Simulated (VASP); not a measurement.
# KP2Rh2 (P1) in VASP: single point with PBE

Aim: the single point of KP2Rh2 with PBE.

All numbers are computed with VASP 6.6.1; they aren't measurements. Logs are shortened: lines on timing, memory, paths and dates and some standing lists are left out, and cuts for length are marked.

## 1. The cell of the first run

The typed cell holds 5 atoms: a = 4.115 Å, b = 3.985 Å, c = 7.465 Å, α = 73.62°, β = 74.01°, γ = 88.83°.

## 2. Single point, PBE

The input, INCAR:

```
SYSTEM = KP2Rh2
ALGO     = Normal         ! electronic algorithm
EDIFF    = 1E-6           ! SCF threshold, eV
ENCUT    = 400            ! plane-wave cutoff, eV
GGA      = PE             ! functional
GGA_COMPAT= .False.      
ISIF     = 2              ! what is computed and relaxed
ISMEAR   = -1             ! smearing method
LASPH    = .True.         ! aspherical terms in the spheres
LCHARG   = .False.        ! write CHGCAR
LREAL    = .False.        ! projectors in reciprocal space
LWAVE    = .False.        ! write WAVECAR
NBANDS   = 32             ! bands
NELM     = 120            ! most SCF steps
PREC     = Accurate       ! precision mode
SIGMA    = 0.05           ! smearing width, eV
```

The input, KPOINTS:

```
k-points
0
Gamma
  4 4 2
  0 0 0
```

The input, POSCAR:

```
KP2Rh2
1.0
    0.0412410000      4.1145540000      0.0126460000
    3.9846060000      0.0412410000     -0.0210500000
    2.0481130000      2.0567560000     -6.8774700000
K Rh P
1 2 2
Direct
   -0.0139801809      0.9399320442      0.0312134603
    0.6561749772      0.2446312405      0.4762474429
    0.1768058252      0.7416696362      0.4803446239
    0.2640222407      0.3083265567      0.3025485464
    0.5987448586      0.6814358383      0.6493137016
```

Potentials or basis: VASP PAW PBE potentials, release 64 (K_sv, Rh_pv, P).

Command:

```sh
cat potpaw_PBE.64/K_sv/POTCAR potpaw_PBE.64/Rh_pv/POTCAR potpaw_PBE.64/P/POTCAR > POTCAR
mpirun -np 1 vasp_std > vasp.out
```

OUTCAR:

```text
SYSTEM = KP2Rh2
   EDIFF = 1E-6
   ENCUT = 400
   GGA = PE
   ISIF = 2
   ISMEAR = -1
   LASPH = .True.
   LREAL = .False.
   NELM = 120
   PREC = Accurate

 ion  position               nearest neighbor table
   1  0.986  0.940  0.031-   4 3.17   4 3.25   3 3.52
   2  0.656  0.245  0.476-   5 2.23   4 2.30   5 2.42   4 2.46   3 2.77   3 2.83   3 2.90   3 2.96

   3  0.177  0.742  0.480-   4 2.25   5 2.35   5 2.38   4 2.42   2 2.77   2 2.83   2 2.90   2 2.96
                             1 3.52
   4  0.264  0.308  0.303-   3 2.25   2 2.30   3 2.42   2 2.46   1 3.17   1 3.25
   5  0.599  0.681  0.649-   2 2.23   3 2.35   3 2.38   2 2.42

  LATTYP: Found a triclinic cell.
 ALAT       =     4.1147801108
 B/A-ratio  =     1.3778360062
 C/A-ratio  =     1.8141653598
 COS(alpha) =     0.0016447797
 COS(beta)  =     0.2754271622
 COS(gamma) =     0.7114693206

  Lattice vectors:

 A1 = (  -0.0412410000,  -4.1145540000,  -0.0126460000)
 A2 = (   3.9433650000,  -4.0733130000,  -0.0336960000)
 A3 = (  -2.0481130000,  -2.0567560000,   6.8774700000)

Analysis of symmetry for initial positions (statically):
=====================================================================
 Subroutine PRICEL returns:
 Original cell was already a primitive cell.

 Routine SETGRP: Setting up the symmetry group for a
 triclinic supercell.

 Subroutine GETGRP returns: Found  1 space group operations
 (whereof  1 operations were pure point group operations)
 out of a pool of  2 trial point group operations.

The static configuration has the point symmetry C_1 .

Analysis of symmetry for dynamics (positions and initial velocities):
=====================================================================
 Subroutine PRICEL returns:
 Original cell was already a primitive cell.

 Routine SETGRP: Setting up the symmetry group for a
 triclinic supercell.

 Subroutine GETGRP returns: Found  1 space group operations
 (whereof  1 operations were pure point group operations)
 out of a pool of  2 trial point group operations.

The dynamic configuration has the point symmetry C_1 .

 Subroutine INISYM returns: Found  1 space group operations
 (whereof  1 operations are pure point group operations),
 and found     1 'primitive' translations

----------------------------------------------------------------------------------------

                                     Primitive cell

  volume of cell :     112.6705

  direct lattice vectors                    reciprocal lattice vectors
     0.041241000  4.114554000  0.012646000    -0.002133113  0.242839835  0.071987727
     3.984606000  0.041241000 -0.021050000     0.251385423 -0.002747250  0.074041083
     2.048113000  2.056756000 -6.877470000    -0.000773342  0.000454932 -0.145496557

  length of vectors
     4.114780111  3.984875017  7.464891540     0.253294233  0.262076821  0.145499324

  position of ions in fractional coordinates (direct lattice)
     0.986019819  0.939932044  0.031213460
     0.656174977  0.244631240  0.476247443
     0.176805825  0.741669636  0.480344624
     0.264022241  0.308326557  0.302548546
     0.598744859  0.681435838  0.649313702

  ion indices of the primitive-cell ions
   primitive index   ion index
                 1           1
                 2           2
                 3           3
                 4           4
                 5           5

----------------------------------------------------------------------------------------

 KPOINTS: k-points

Automatic generation of k-mesh.
 Grid dimensions read from file:
 generate k-points for:    4    4    2

 Generating k-lattice:

  Cartesian coordinates                     Fractional coordinates (reciprocal lattice)
    -0.000533278  0.060709959  0.017996932     0.250000000 -0.000000000  0.000000000
     0.062846356 -0.000686813  0.018510271     0.000000000  0.250000000  0.000000000
    -0.000386671  0.000227466 -0.072748279    -0.000000000  0.000000000  0.500000000

  Length of vectors
     0.063323558  0.065519205  0.072749662

  Shift w.r.t. Gamma in fractional coordinates (k-lattice)
     0.000000000  0.000000000  0.000000000

 Subroutine IBZKPT returns following result:
 ===========================================

 Found     20 irreducible k-points:

 Following reciprocal coordinates:
            Coordinates               Weight
  0.000000  0.000000  0.000000      1.000000
  0.250000  0.000000  0.000000      2.000000
  0.500000  0.000000  0.000000      1.000000
 -0.000000  0.250000  0.000000      2.000000
  0.250000  0.250000  0.000000      2.000000
  0.500000  0.250000  0.000000      2.000000
[... 12 lines left out ...]
  0.250000  0.500000  0.500000      2.000000
  0.500000  0.500000  0.500000      1.000000
   k-points           NKPTS =     20   k-points in BZ     NKDIM =     20   number of bands    NBANDS=     32
   number of dos      NEDOS =    301   number of ions     NIONS =      5
   total plane-waves  NPLWV =  39200
   dimension x,y,z NGX =    28 NGY =   28 NGZ =   50
   dimension x,y,z NGXF=    56 NGYF=   56 NGZF=  100
   ions per type =               1   2   2
   NGX,Y,Z   is equivalent  to a cutoff of  11.31, 11.68, 11.14 a.u.
   NGXF,Y,Z  is equivalent  to a cutoff of  22.63, 23.36, 22.27 a.u.
 SYSTEM =  KP2Rh2
   PREC   = accura    normal or accurate (medium, high low for compatibility)
   ISTART =      0    job   : 0-new  1-cont  2-samecut
   ICHARG =      2    charge: 1-file 2-atom 10-const
   ISPIN  =      1    spin polarized calculation?
   LNONCOLLINEAR =      F non collinear calculations
   LSORBIT =      F    spin-orbit coupling
   LASPH  =      T    aspherical Exc in radial PAW
   ENCUT  =  400.0 eV  29.40 Ry    5.42 a.u.   6.71  6.50 12.17*2*pi/ulx,y,z
   NELM   =    120;   NELMIN=  2; NELMDL= -5     # of ELM steps
   EDIFF  = 0.1E-05   stopping-criterion for ELM
   LREAL  =      F    real-space projection
   EDIFFG = 0.1E-04   stopping-criterion for IOM
   NSW    =      0    number of steps for IOM
   IBRION =     -1    ionic relax: 0-MD 1-quasi-New 2-CG
   NFREE  =      0    steps in history (QN), initial steepest desc. (CG)
   ISIF   =      2    stress and relaxation
   ISYM   =      2    0-nonsym 1-usesym 2-fastsym
   POTIM  = 0.5000    time-step for ionic-motion
   TEBEG  =    0.0;   TEEND  =   0.0 temperature during run
   PSTRESS=    0.0 pullay stress
   NELECT =      49.0000    total number of electrons
   NUPDOWN=      -1.0000    fix difference up-down
   EMIN   =  10.00;   EMAX   =-10.00  energy-range for DOS
   EFERMI =   0.00;   METHOD = LEGACY
   ISMEAR =    -1;   SIGMA  =   0.05  broadening in eV -4-tet -1-fermi 0-gaus
   EFERMI_NEDOS =   21; number of points for ismear=-14 and -15
   IALGO  =     38    algorithm
   IMIX   =      4    mixing-type and parameters
     AMIX     =   0.40;   BMIX     =  1.00
     AMIX_MAG =   1.60;   BMIX_MAG =  1.00
  volume/ion in A,a.u.               =      22.53       152.07
  Fermi-wavevector in a.u.,A,eV,Ry     =   1.240329  2.343881 20.931405  1.538415
  Thomas-Fermi vector in A             =   2.374774
   LORBIT       =      0    0 simple, 1 ext, 2 COOP (PROOUT), +10 PAW based schemes
   GGA     = PE    functional components
   LHFCALC =     F    Hartree Fock is set to
   AEXX    =    0.0000 exact exchange contribution
   IVDW    =     0    specifies the selected vdW correction
   LEPSILON=     F    determine dielectric tensor
   LRPA    =     F    only Hartree local field effects (RPA)
 non-spin polarized calculation
  energy-cutoff  :      400.00
  volume of cell :      112.67
 maximum number of plane-waves:      2060
 NGX is ok and might be reduce to    28
   NGX = 13   NGY = 13   NGZ = 25

 number of electron      48.9999987 magnetization

 Free energy of the ion-electron system (eV)
  ---------------------------------------------------
  ext. energy  EPLUGINS =         0.00000000
  ---------------------------------------------------
  free energy    TOTEN  =       -29.69167347 eV

  energy without entropy =      -29.66910423  energy(sigma->0) =      -29.68038885

 E-fermi :   5.2809     XC(G=0):  -9.5093

 val. band max:        5.2355745416   @ k =   0.5000   0.5000   0.0000
 cond. band min:       5.3197948241   @ k =  -0.2500   0.2500   0.5000
 fundamental gap:      0.0842202824
 Fermi energy:         5.2808529284

 k-point     1 :       0.0000    0.0000    0.0000
  band No.  band energies     occupation
      1     -42.0753      2.00000
      2     -41.9870      2.00000
      3     -41.8659      2.00000
      4     -41.8028      2.00000
      5     -41.6072      2.00000
      6     -41.5707      2.00000
[... 24 lines left out ...]
     31       9.6974      0.00000
     32      10.4176      0.00000

 k-point     2 :       0.2500    0.0000    0.0000
  band No.  band energies     occupation
      1     -42.0479      2.00000
      2     -41.9656      2.00000
      3     -41.8901      2.00000
      4     -41.8295      2.00000
      5     -41.6034      2.00000
      6     -41.5766      2.00000
[... 24 lines left out ...]
     31      10.1935      0.00000
     32      10.4924      0.00000

 k-point     3 :       0.5000    0.0000    0.0000
  band No.  band energies     occupation
      1     -42.0033      2.00000
      2     -41.9420      2.00000
      3     -41.9168      2.00000
      4     -41.8731      2.00000
      5     -41.5952      2.00000
      6     -41.5867      2.00000
[... 24 lines left out ...]
     31      10.0753      0.00000
     32      10.6242      0.00000

 k-point     4 :      -0.0000    0.2500    0.0000
  band No.  band energies     occupation
      1     -42.0500      2.00000
      2     -41.9663      2.00000
      3     -41.8913      2.00000
      4     -41.8269      2.00000
      5     -41.6033      2.00000
      6     -41.5770      2.00000
[... 24 lines left out ...]
     31       9.6103      0.00000
     32      10.5857      0.00000

 k-point     5 :       0.2500    0.2500    0.0000
  band No.  band energies     occupation
      1     -42.0873      2.00000
      2     -41.9364      2.00000
      3     -41.8833      2.00000
      4     -41.8316      2.00000
      5     -41.5979      2.00000
      6     -41.5803      2.00000
[... 444 lines left out ...]
     31      10.4883      0.00000
     32      10.9241      0.00000

 k-point    18 :      -0.0000    0.5000    0.5000
  band No.  band energies     occupation
      1     -42.0094      2.00000
      2     -41.9464      2.00000
      3     -41.9172      2.00000
      4     -41.8654      2.00000
      5     -41.5920      2.00000
      6     -41.5900      2.00000
[... 24 lines left out ...]
     31       9.6612      0.00000
     32      10.6169      0.00000

 k-point    19 :       0.2500    0.5000    0.5000
  band No.  band energies     occupation
      1     -42.0672      2.00000
      2     -41.9861      2.00000
      3     -41.8723      2.00000
      4     -41.8163      2.00000
      5     -41.5906      2.00000
      6     -41.5883      2.00000
[... 24 lines left out ...]
     31      10.3787      0.00000
     32      10.7183      0.00000

 k-point    20 :       0.5000    0.5000    0.5000
  band No.  band energies     occupation
      1     -42.1021      2.00000
      2     -42.0162      2.00000
      3     -41.8402      2.00000
      4     -41.7880      2.00000
      5     -41.5890      2.00000
      6     -41.5864      2.00000
[... 24 lines left out ...]
     31      10.3935      0.00000
     32      10.4583      0.00000

------------------------ aborting loop because EDIFF is reached ----------------------------------------

  FORCE on cell =-STRESS in cart. coord.  units (eV):
  Direction    XX          YY          ZZ          XY          YZ          ZX
  --------------------------------------------------------------------------------------
  -------------------------------------------------------------------------------------
  Total       -0.4330179     -2.9873686      0.0594409     -0.0020887     -0.9038265      2.4632793
  in kB       -6.1575225    -42.4804407      0.8452508     -0.0297011    -12.8524312     35.0278801
  external PRESSURE =     -15.9309041 kB  Pullay stress =       0.0000000 kB

 VOLUME and BASIS-vectors are now :
 -----------------------------------------------------------------------------
  energy-cutoff  :      400.00
  volume of cell :      112.67
      direct lattice vectors                 reciprocal lattice vectors
     0.041241000  4.114554000  0.012646000    -0.002133113  0.242839835  0.071987727
     3.984606000  0.041241000 -0.021050000     0.251385423 -0.002747250  0.074041083
     2.048113000  2.056756000 -6.877470000    -0.000773342  0.000454932 -0.145496557

 POSITION                                       TOTAL-FORCE (eV/Angst)
 -----------------------------------------------------------------------------------
      3.84985      4.15999     -0.22199         0.086847     -0.250763      0.392550
      1.97723      3.68948     -3.27223         0.738125      1.051208      0.017707
      3.94635      1.74602     -3.31693        -0.658971     -0.345269     -0.388344
      1.85910      1.72132     -2.08392         0.857604     -0.346965      0.429461
      4.06981      3.82715     -4.47241        -1.023605     -0.108211     -0.451374
 -----------------------------------------------------------------------------------
    total drift:                                0.000580     -0.000333     -0.000133

  FREE ENERGIE OF THE ION-ELECTRON SYSTEM (eV)
  ---------------------------------------------------
  free  energy   TOTEN  =       -29.6916734730 eV

  energy  without entropy=      -29.6691042341  energy(sigma->0) =      -29.68038885
```

Wall time 81 s (1 thread of Intel Xeon 8481C, shared host); peak memory 0.21 GiB.

Results:

```
Free energy            : -29.6917 eV
Pressure               : -1.6 GPa
Largest force          : 1.285 eV/Å
Band gap on the k mesh : zero (an odd number of electrons rules out a gap without spin polarisation)
```

Forces in eV/Å, atoms in the order of the input:
```
K    0.087 -0.251  0.393
Rh   0.738  1.051  0.018
Rh  -0.659 -0.345 -0.388
P    0.858 -0.347  0.429
P   -1.024 -0.108 -0.451
```

Stress tensor (GPa, compression positive):
```
-0.62  0.00  3.50
 0.00 -4.25 -1.29
 3.50 -1.29  0.08
```

Caveat: the k points lie up to 0.46 Å⁻¹ apart, too coarse for converged energies and pressures of a metal; forces of over 1 eV/Å act on the atoms, so gaps and moduli don't describe the material at rest.

The gap in the log of VASP goes by the Fermi energy; the results here count the filled bands.